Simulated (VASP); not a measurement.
Consider the following.

```xyz
2
Lattice="2.8233 0.0000 0.0000 0.0000 2.8233 0.0000 0.0000 0.0000 4.0598" Properties=species:S:1:pos:R:3 pbc="T T T"
Ti     0.0000     0.0000     0.0000
Al     1.4117     1.4117     2.0299
```

Calculation: PBE GGA, VASP's PBE PAW potentials (set 64) (plane waves; VASP 6.6.1). Settings: 480 eV cut-off, 12×12×8 Γ-centred mesh, first-order Methfessel-Paxton smearing of 0.10 eV, potentials Ti_sv Al.

Each row applies one change to this cell, which was relaxed at other settings and keeps the small stress of the first row; at a fixed cut-off the stress holds a Pulay part, so it need not integrate to ΔE exactly. Stress is in GPa, positive when the cell is compressed.

```json
[
 {"change": "none", "ΔE (meV/atom)": "0.0", "σxx": "0.27", "σyy": "0.27", "σzz": "0.24", "largest shear component, with its sign (GPa)": "0.00", "largest force (eV/Å)": "0.000"},
 {"change": "uniaxial strain of -4.0 % along z", "ΔE (meV/atom)": "15.3", "σxx": "4.21", "σyy": "4.21", "σzz": "7.22", "largest shear component, with its sign (GPa)": "0.00", "largest force (eV/Å)": "0.000"},
 {"change": "atom 2 (Al) moved by 0.150 Å along x", "ΔE (meV/atom)": "25.1", "σxx": "0.31", "σyy": "0.74", "σzz": "1.42", "largest shear component, with its sign (GPa)": "0.00", "largest force (eV/Å)": "0.667"},
 {"change": "biaxial strain of -1.0 % in the xy plane", "ΔE (meV/atom)": "3.5", "σxx": "3.03", "σyy": "3.03", "σzz": "1.91", "largest shear component, with its sign (GPa)": "0.00", "largest force (eV/Å)": "0.000"},
 {"change": "atom 2 (Al) moved by -0.050 Å along z", "ΔE (meV/atom)": "3.8", "σxx": "0.37", "σyy": "0.37", "σzz": "0.38", "largest shear component, with its sign (GPa)": "0.00", "largest force (eV/Å)": "0.300"},
 {"change": "atom 2 (Al) moved by -0.150 Å along x", "ΔE (meV/atom)": "25.1", "σxx": "0.31", "σyy": "0.74", "σzz": "1.42", "largest shear component, with its sign (GPa)": "0.00", "largest force (eV/Å)": "0.667"},
 {"change": "atom 1 (Ti) moved by 0.025 Å along x", "ΔE (meV/atom)": "0.7", "σxx": "0.27", "σyy": "0.28", "σzz": "0.28", "largest shear component, with its sign (GPa)": "0.00", "largest force (eV/Å)": "0.112"}
]
```

Failed runs are left out, and for metals the shear rows, which the mesh's noise covers.

The compound is TiAl in the L1_0 structure. The electron count is odd and the run is not spin-polarised, which forces a metal.
